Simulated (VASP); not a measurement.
Input:

```xyz
18
Lattice="3.8812 0.0000 0.0000 0.0000 5.4888 0.0000 0.0000 0.0000 26.9183" Properties=species:S:1:pos:R:3 pbc="T T T"
F      0.0000     1.3722     8.6077
F      0.0000     4.1166     8.6077
F      1.9406     1.3722    10.5483
F      0.0000     1.3722    12.4889
F      0.0000     4.1166    12.4889
F      1.9406     4.1166    10.5483
F      1.9406     1.3722    14.4295
F      0.0000     1.3722    16.3700
F      0.0000     4.1166    16.3700
F      1.9406     4.1166    14.4295
F      1.9406     1.3722    18.3106
F      1.9406     4.1166    18.3106
Cd     1.9406     2.7444     8.6077
Cd     0.0000     0.0000    10.5483
Cd     1.9406     2.7444    12.4889
Cd     0.0000     0.0000    14.4295
Cd     1.9406     2.7444    16.3700
Cd     0.0000     0.0000    18.3106
```

All values below come from PBE GGA, VASP's PBE PAW potentials (set 64) (plane waves; VASP 6.6.1). Numerical set-up: PREC = Normal, LREAL = Auto, EDIFF = 1E-5, 450 eV cut-off, 5×4×1 Γ-centred mesh, Gaussian smearing of 0.050 eV, potentials F Cd.

At this cut-off the stress carries a Pulay error, which pulls relaxed volumes low.

**Question.** The ions are relaxed. Predict the relaxed structure.

**Answer.** 
```xyz
18
Lattice="3.8812 0.0000 0.0000 0.0000 5.4888 0.0000 0.0000 0.0000 26.9183" Properties=species:S:1:pos:R:3 pbc="T T T"
F      0.0000     1.4488     8.5627
F      0.0000     4.0400     8.5627
F      1.9406     1.3504    10.5747
F      3.8812     1.3722    12.4703
F      3.8812     4.1166    12.4703
F      1.9406     4.1384    10.5747
F      1.9406     1.3722    14.4480
F      0.0000     1.3940    16.3437
F      3.8812     4.0948    16.3437
F      1.9406     4.1165    14.4480
F      1.9406     1.2956    18.3556
F      1.9406     4.1932    18.3556
Cd     1.9406     2.7444     8.7589
Cd     3.8812     5.4888    10.4437
Cd     1.9406     2.7444    12.5365
Cd     3.8812     5.4888    14.3818
Cd     1.9406     2.7444    16.4747
Cd     3.8812     5.4888    18.1594
```

**Question.** How much energy does the relaxation gain?

**Answer.** The energy (σ→0) changes by -17.4 meV/atom, in 10 ionic steps.

```tsv
step	E(σ→0) (eV)	max force (eV/Å)	pressure (GPa)	volume (Å³)
1	-63.8528	1.089	-2.07	573.44
2	-64.0274	0.551	-1.93	573.44
3	-64.0934	0.478	-1.73	573.44
4	-64.0966	0.500	-1.69	573.44
5	-64.1398	0.229	-1.67	573.44
6	-64.1513	0.208	-1.65	573.44
7	-64.1517	0.221	-1.64	573.44
8	-64.1614	0.086	-1.62	573.44
9	-64.1639	0.052	-1.58	573.44
10	-64.1651	0.023	-1.58	573.44
```

The cell is a thin slab with vacuum, built from CdF2 (fluorite): (110) face.
